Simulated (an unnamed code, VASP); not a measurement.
## BaP2Pb2: VASP beside the unnamed code

File POSCAR:

```
BaP2Pb2
1.0
    0.0000000000      4.4096560000      0.0000000000
    4.4096560000      0.0000000000      0.0000000000
    2.2048280000      2.2048280000     -7.2568950000
Ba P Pb
1 2 2
Direct
    0.0000000000      0.0000000000      0.0000000000
    0.3607000000      0.3607000000      0.2786000000
    0.6393000000      0.6393000000      0.7214000000
    0.7500000000      0.2500000000      0.5000000000
    0.2500000000      0.7500000000      0.5000000000
```

Contents of INCAR.step1:

```
  ALGO = Normal
  EDIFF = 1E-4
  ENCUT = 520
  GGA = PE
  ISMEAR = -1
  LASPH = T
  LCHARG = F
  LREAL = F
  LWAVE = T
  NBANDS = 32
  NELM = 80
  PREC = Accurate
  SIGMA = 0.1
```

Contents of INCAR.step2:

```
  ALGO = Normal
  EDIFF = 1E-6
  ENCUT = 520
  ISIF = 2
  ISMEAR = -1
  ISTART = 1
  LASPH = T
  LCHARG = T
  LELF = T
  LMIXTAU = T
  LREAL = F
  LVHAR = T
  LWAVE = F
  METAGGA = R2SCAN
  NBANDS = 32
  NELM = 80
  PREC = Accurate
  SIGMA = 0.1
```

KPOINTS

```
k-points
0
Gamma
  4 4 4
```

Input for the unnamed code:

```yaml
crystal:
  lattice:
    - [0.0, 4.409656, 0.0]
    - [4.409656, 0.0, 0.0]
    - [2.204828, 2.204828, -7.256895]
  atoms:
    - { symbol: Ba, position: [0.0, 0.0, 0.0] }
    - { symbol: P, position: [0.3607, 0.3607, 0.2786] }
    - { symbol: P, position: [0.6393, 0.6393, 0.7214] }
    - { symbol: Pb, position: [0.75, 0.25, 0.5] }
    - { symbol: Pb, position: [0.25, 0.75, 0.5] }
  symmetry: { tolerance: 0.0003 }
kpoints:
  mp_grid: { grid: [4, 4, 4], shift: [0, 0, 0] }
magnetization:
  spin_polarized: false
scf:
  occupations: { method: fermi_dirac }
hamiltonian:
  pseudopotentials: { kind: paw }
  xc: r2scan
basis:
  ecutwfc: 500
output:
  forces: true
  stress: true
  eigenvalues: true
  write_density: true
  write_potential: true
  elf: true
  volumetric_format: npy
```

The cell was built by a generator and needn't be a form met in nature.

Alike in both runs: task single point; functional r2SCAN; k mesh 4 × 4 × 4; no spin polarisation.

```csv
,VASP,unnamed code
version,VASP 6.6.1,unnamed code
potentials or method,"VASP PAW PBE potentials, release 64 (Ba_sv, P, Pb_d)",PAW plane waves
plane-wave cutoff (eV),520,500
occupations,"fermi-dirac, width 0.1 eV",fermi-dirac
valence electrons in the cell,48,48
```

VASP gave:

| Item | Value |
| --- | --- |
| gap on the k mesh at the Fermi level (eV) | none |
| pressure (GPa) | 10.9 |
| largest component of the traceless stress (GPa) | 4.13 |
| rms of the force components (eV/Å) | 0.960 |

Q: What did the unnamed code give for the same quantities?

A: gap on the k mesh at the Fermi level (eV): none; pressure (GPa): 10.7; largest component of the traceless stress (GPa): 4.12; rms of the force components (eV/Å): 0.965.

Atom by atom the forces differ by 0.005 eV/Å (rms over components). A gap of «none» marks a metal or a gap that the smearing closes.

Caveats: the k mesh is coarse (spacing up to 0.37 Å⁻¹), so the values aren't converged; the PAW data sets were made with another functional, which shifts forces and pressure a little (VASP). The runs have no spin-orbit coupling, so splittings on Ba, Pb are missing.

Run times:

- unnamed code: 14 s of wall time on 1 thread of an Arm Neoverse V1, started by `dft run input.yaml --threads 1 --pin off --max-ram 2560MiB --backend cpu --events-out ev --progress --plain --runs-dir out`.

Each run was timed once on a host shared with other jobs, which can slow it. A time includes anything else that the run computed. The unnamed code was a development build. These times show the scale of the cost.
